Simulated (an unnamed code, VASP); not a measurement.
# Cross-check of Te2W between VASP and the unnamed code, part 3 of 3

Aim: how closely do two programs agree when they are given the same cell, functional and k mesh? The cell is taken from a series of runs on this material, whose earlier steps may have relaxed, scaled, displaced or heated it; both programs get it as it stands.

VASP 6.6.1 and the unnamed code.

So far: The starting structure; VASP: zone-centre phonons, PBEsol, pair 1; the unnamed code: zone-centre phonons, PBEsol, pair 1; Differences; VASP: zone-centre phonons, PBEsol, pair 2; the unnamed code: zone-centre phonons, PBEsol, pair 2.

### 8. The unnamed code: zone-centre phonons, PBEsol, pair 3

Level of this step: the unnamed code beside VASP: Kohn-Sham DFT, plane waves, PBEsol (unnamed code).

Second derivatives magnify differences that forces hide, and they need a tight electronic threshold.

The cell is taken from a series of runs on this material, whose earlier steps may have relaxed, scaled, displaced or heated it; both programs get it as it stands.

input.yaml

```yaml
crystal:
  lattice:
    - [3.4952615932, 0.0, 0.0]
    - [-1.7476307966, 3.1177948925, 0.0]
    - [0.0, 0.0, 31.0]
  atoms:
    - { symbol: W, position: [0.3348755203, 0.6697510406, 0.3225806452] }
    - { symbol: Te, position: [0.6658955732, 0.3317911464, 0.3803064615] }
    - { symbol: Te, position: [0.6658955732, 0.3317911464, 0.2648548289] }
  periodic: [true, true, false]
kpoints:
  mp_grid: { grid: [9, 9, 1] }
hamiltonian:
  xc: pbesol
  pseudopotentials: { kind: paw, paw: { folder: soft_1 }, xc_functional: pbe }
scf:
  occupations: { method: fixed }
output:
  eigenvalues: true
phonons:
  method: dfpt
```

Launch:

```bash
dft run input.yaml --threads 4 --pin off --max-ram 16384MiB --backend cpu --events-out ev --progress --plain --runs-dir out
```

Numbers of over 12 decimals in the logs are rounded to 6 here.

What it wrote:

```text
[...]
Crystal: 3 atoms, lattice volume = 337.823 Å³
Basis set: ecut = 420 eV, 6525 PW (Γ), exchange–correlation on 48×48×432 points (8 copies of the dense FFT grid, shifted against one another)
Bands: 28, of which v1, the nominal top of the filled ones, is band 23 counted from 1 (22 counted from 0)
Symmetry: 4 space group operations
[...]
k-point 24: bands = [... 19 lower, -7.8211, -7.2607, -6.1016, -5.3753, -3.3386, -2.6956, -2.5061, -0.8075, ... 1 higher]
  ° read free of the cell's end (the report's vacuum.weakly_bound_levels)
[...]
ASR residual: 5.303e-5 → 0.000e0 eV/Å²; symmetrization residual: 2.003e-5 eV/Å²
[...]
ASR residual per site (eV/Å²): 3.75e-5 5.30e-5 4.52e-5
  Γ frequencies (cm⁻¹): 0.00 0.00 0.00 120.80 121.90 178.12 195.54 198.10 244.69
[...]
[key lines of the parts left out:]
SCF converged after 11 iterations
Free energy (F): -24060.943525 eV
Fermi energy:    -4.800484 eV
```

Elapsed: 64 s, on 4 threads of Arm Neoverse V2, shared host; peak memory 1.2 GiB.

### 9. VASP: zone-centre phonons, PBEsol, pair 3

The same cell, functional and mesh now go to VASP, with its own data sets.

INCAR

```
SYSTEM = Te2W
PREC = Accurate
ENCUT = 600
EDIFF = 1E-08
NELM = 120
ISMEAR = 0
SIGMA = 0.01
LREAL = .FALSE.
ALGO = Normal
GGA = PS
NBANDS = 15
LASPH = .TRUE.
LORBIT = 11
LWAVE = .FALSE.
LCHARG = .FALSE.
ISIF = 2
IBRION = 8
GGA_COMPAT = .FALSE.
EFERMI = MIDGAP
NELMDL = -8
KPAR = 2
```

POSCAR

```
Te2W
1.0
    3.4952615932      0.0000000000      0.0000000000
   -1.7476307966      3.1177948925      0.0000000000
    0.0000000000      0.0000000000     31.0000000000
W Te
1 2
Direct
    0.3348755203      0.6697510406      0.3225806452
    0.6658955732      0.3317911464      0.3803064615
    0.6658955732      0.3317911464      0.2648548289
```

KPOINTS

```
Automatic mesh
0
Gamma
9 9 1
0 0 0
```

The projector-augmented-wave data sets are W and Te (PBE family, release 64).

Launch:

```bash
mpirun -np 2 vasp_std
```

What it wrote:

```text
[... set-up lines as in an earlier step ...]
 entering main loop
       N       E                     dE             d eps       ncg     rms          rms(c)
DAV:   1     0.124296756262E+03    0.12430E+03   -0.55537E+03   750   0.910E+02
DAV:   2    -0.706074595021E+01   -0.13136E+03   -0.12389E+03  1333   0.144E+02
DAV:   3    -0.214194235458E+02   -0.14359E+02   -0.14181E+02  1051   0.582E+01
DAV:   4    -0.218428794626E+02   -0.42346E+00   -0.42131E+00  1032   0.129E+01
[...]
DAV:  30    -0.210650866340E+02   -0.13449E-07    0.96645E-10   711   0.467E-05    0.158E-04
DAV:  31    -0.210650866479E+02   -0.13928E-07    0.98008E-10   564   0.506E-05    0.782E-05
DAV:  32    -0.210650866543E+02   -0.64240E-08    0.98794E-10   634   0.303E-05
   1 F= -.21065087E+02 E0= -.21065087E+02  d E =0.000000E+00
 Linear response reoptimize wavefunctions to high precision
DAV:   1    -0.210650866572E+02   -0.28590E-08    0.10308E-09   613   0.185E-05
DAV:   2    -0.210650866571E+02    0.45475E-10    0.10456E-09   711   0.971E-06
[...]
RMM:  10    -0.382848453833E-01    0.10208E-06    0.38508E-08  1379   0.389E-05    0.173E-05
RMM:  11    -0.382847823596E-01    0.63024E-07   -0.90567E-09  1299   0.171E-05    0.450E-06
RMM:  12    -0.382847737114E-01    0.86482E-08   -0.75688E-09  1347   0.683E-06    0.233E-06
 first order change of Fermi-energy  -0.11234E-01
 force on displaced ion       2 direction 2 :   0.000  -7.144   0.310
 Linear response progress:
  Degree of freedom:   6/  6
       N       E                     dE             d eps       ncg     rms          rms(c)
RMM:   1    -0.865036534762E-01   -0.86504E-01    0.54666E-02  1730   0.115E+00
RMM:   2    -0.854012267462E-01    0.11024E-02   -0.27157E-03  1217   0.327E-01    0.202E-01
RMM:   3    -0.852138651440E-01    0.18736E-03   -0.60495E-04  1253   0.139E-01    0.179E-01
RMM:   4    -0.851734941578E-01    0.40371E-04   -0.17178E-04  1243   0.588E-02    0.932E-02
[...]
RMM:  17    -0.851921777548E-01   -0.44004E-07   -0.30359E-08  1448   0.431E-05    0.549E-06
RMM:  18    -0.851921965407E-01   -0.18786E-07   -0.59265E-08  1425   0.212E-05    0.913E-06
RMM:  19    -0.851921974073E-01   -0.86655E-09   -0.26727E-08  1281   0.852E-06    0.395E-06
 first order change of Fermi-energy   0.13904E+01
 force on displaced ion       2 direction 3 :   0.000   0.314 -13.432
 Linear response finished
```

Hardware: 2 MPI ranks of AMD EPYC 7R43 (Zen 3), shared host.

Parts of OUTCAR (step 9):

```text
  Total       -0.4375097     -1.9451839     -0.1605506      0.0000000      0.0000000      0.0000000
  in kB       -2.0749583     -9.2253391     -0.7614365      0.0000000      0.0000000      0.0000000
  external PRESSURE =      -4.0205780 kB  Pullay stress =       0.0000000 kB

 POSITION                                       TOTAL-FORCE (eV/Angst)
 -----------------------------------------------------------------------------------
      0.00000      2.08815     10.00000        -0.000000     -0.002522      0.000000
      1.74763      1.03446     11.78950         0.000000      0.001261     -0.043330
      1.74763      1.03446      8.21050         0.000000      0.001261      0.043330
 -----------------------------------------------------------------------------------
    total drift:                                0.000001      0.000098     -0.000003

[... 1 part as in an earlier step ...]

[... 1 further part left out ...]
```

### 10. Differences

What differs besides the data sets and the points named for the pairs above, as far as they apply: the data sets hold 46 valence electrons in the unnamed code (on its PAW soft_1 files) and 18 in VASP. Total energies have different zeros and are not compared.

The two programs side by side:

```csv
quantity,unnamed code,VASP,difference
optical mode 1 (cm⁻¹),120.8,120.6,+0.13 %
optical mode 2 (cm⁻¹),121.9,121.6,+0.22 %
optical mode 3 (cm⁻¹),178.1,179.3,-0.64 %
optical mode 4 (cm⁻¹),195.5,195.0,+0.27 %
optical mode 5 (cm⁻¹),198.1,197.5,+0.29 %
optical mode 6 (cm⁻¹),244.7,244.3,+0.18 %
```

Modes are paired by rising frequency, not by their patterns, so a pair may set unlike modes beside each other; they are those without the splitting of longitudinal modes. Where the cell holds vacuum, a pressure given here is an average over it and none of the material.

### 11. Results

| Property | Result |
| --- | --- |
| r.m.s. difference of the optical zone-centre modes, each program's sorted by frequency (zone-centre phonons, PBEsol, pair 1) | 0.62 cm⁻¹ |
| difference in optical mode 3 (zone-centre phonons, PBEsol, pair 1) | -0.7 % |
| r.m.s. difference of the optical zone-centre modes, each program's sorted by frequency (zone-centre phonons, PBEsol, pair 2) | 0.60 cm⁻¹ |
| difference in optical mode 3 (zone-centre phonons, PBEsol, pair 2) | -0.6 % |
| r.m.s. difference of the optical zone-centre modes, each program's sorted by frequency (zone-centre phonons, PBEsol, pair 3) | 0.60 cm⁻¹ |
| difference in optical mode 3 (zone-centre phonons, PBEsol, pair 3) | -0.6 % |

The r.m.s. difference of the optical zone-centre modes, each program's sorted by frequency is 0.62 cm⁻¹ (zone-centre phonons, PBEsol, pair 1). The data sets hold unlike numbers of valence electrons (46 in the unnamed code and 18 in VASP), so part of the differences may come from the potentials. Among the rows given in per cent, the largest difference of the zone-centre phonons, PBEsol, pair 1 pair is in optical mode 3, -0.7 %. Among the rows given in per cent, the largest difference of the zone-centre phonons, PBEsol, pair 2 pair is in optical mode 3, -0.6 %. Among the rows given in per cent, the largest difference of the zone-centre phonons, PBEsol, pair 3 pair is in optical mode 3, -0.6 %. How closely two codes agree says nothing of how well the functional describes the real material.

[Lines on the potential files, build, host, timing and source positions are cut from VASP's logs without a mark.]

[Logs are printed without paths, hosts, clocks, repeated set-up lines and the standing remarks that a program may print on its own settings, such as how far it seeks lower states.]

[Hosts, paths, dates, database ids (printed as entryN), source tags and the programs' standing remarks are cut or masked in the printed files.]

[VASP runs that did not converge can be left out without a line of their own.]
